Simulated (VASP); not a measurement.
Level of theory: PBE GGA with D3 dispersion (Becke-Johnson damping), VASP's PBE PAW potentials (set 64) (plane waves; VASP 6.6.1).

A VASP calculation is set up with these files.

File KPOINTS:
```
Automatic mesh
0
G
6 6 6
```

File POSCAR:
```
Mg2Ge
1
    0.0000000000     3.1582764019     3.1582764019
    3.1582764019     0.0000000000     3.1582764019
    3.1582764019     3.1582764019     0.0000000000
Mg Ge
2 1
Direct
  0.2500000000   0.2500000000   0.2500000000
  0.7500000000   0.7500000000   0.7500000000
  0.0000000000   0.0000000000   0.0000000000
```

### INCAR
```
# general
SYSTEM =Mg2Ge
PREC   =Accurate
ENCUT  =520
LREAL  =F   # projection in real space or not
LASPH  =T   # aspherical one-centre terms

# electronic loop
EDIFF  =1E-7   # SCF stop (eV)
NELM   =100
ALGO   =Normal   # blocked Davidson
LMAXMIX=4   # l cut-off of mixed one-centre charges

# smearing
ISMEAR =0   # Gaussian
SIGMA  =0.05

# functional
GGA    =PE   # PBE
IVDW   =12

# ions
ISIF   =2

# output
LWAVE  =F
LCHARG =F
```

POTCAR, in this order: Mg Ge_d (PBE.64 set). Program: vasp_std.

The run wrote:

File OSZICAR:
```
       N       E                     dE             d eps       ncg     rms          rms(c)
DAV:   1     0.816324408178E+02    0.81632E+02   -0.90992E+03   436   0.239E+03
DAV:   2     0.156341122492E+01   -0.80069E+02   -0.77313E+02   436   0.440E+02
DAV:   3    -0.849986184946E+01   -0.10063E+02   -0.10004E+02   516   0.996E+01
DAV:   4    -0.879374577794E+01   -0.29388E+00   -0.29383E+00   456   0.184E+01
DAV:   5    -0.880037354990E+01   -0.66278E-02   -0.66275E-02   554   0.292E+00    0.332E+00
DAV:   6    -0.839873775862E+01    0.40164E+00   -0.55626E-01   501   0.436E+00    0.177E+00
DAV:   7    -0.831305294531E+01    0.85685E-01   -0.29388E-01   496   0.382E+00    0.538E-01
DAV:   8    -0.831392670381E+01   -0.87376E-03   -0.18049E-02   506   0.233E+00    0.128E-01
DAV:   9    -0.831387024090E+01    0.56463E-04   -0.13998E-03   506   0.704E-01    0.308E-02
DAV:  10    -0.831388458549E+01   -0.14345E-04   -0.13497E-04   426   0.101E-01    0.123E-02
DAV:  11    -0.831388738679E+01   -0.28013E-05   -0.18666E-05   506   0.577E-02    0.475E-03
DAV:  12    -0.831388745316E+01   -0.66369E-07   -0.39886E-06   486   0.216E-02    0.114E-03
DAV:  13    -0.831388727467E+01    0.17848E-06   -0.23362E-07   448   0.396E-03    0.576E-04
DAV:  14    -0.831388722752E+01    0.47154E-07   -0.78374E-09   263   0.132E-03
   1 F= -.92387632E+01 E0= -.92386468E+01  d E =-.232770E-03
```

OUTCAR:
```
------------------------ aborting loop because EDIFF is reached ----------------------------------------
 Edisp (eV)   -0.92488
  FORCE on cell =-STRESS in cart. coord.  units (eV):
  Direction    XX          YY          ZZ          XY          YZ          ZX
  --------------------------------------------------------------------------------------
  Total      -0.00079    -0.00079    -0.00079     0.00000    -0.00000     0.00000
  in kB      -0.02001    -0.02001    -0.02001     0.00000    -0.00000     0.00000
  external pressure =       -0.02 kB  Pullay stress =        0.00 kB
  volume of cell :       63.01
      direct lattice vectors                 reciprocal lattice vectors
     0.000000000  3.158276402  3.158276402    -0.158314199  0.158314199  0.158314199
     3.158276402  0.000000000  3.158276402     0.158314199 -0.158314199  0.158314199
     3.158276402  3.158276402  0.000000000     0.158314199  0.158314199 -0.158314199
  FREE ENERGIE OF THE ION-ELECTRON SYSTEM (eV)
  ---------------------------------------------------
  free  energy   TOTEN  =        -9.2387632283 eV

  energy  without entropy=       -9.2385304586  energy(sigma->0) =       -9.23864684
```
(Selected blocks of OUTCAR.)

The compound is Mg2Ge in the antifluorite structure. It was relaxed first.
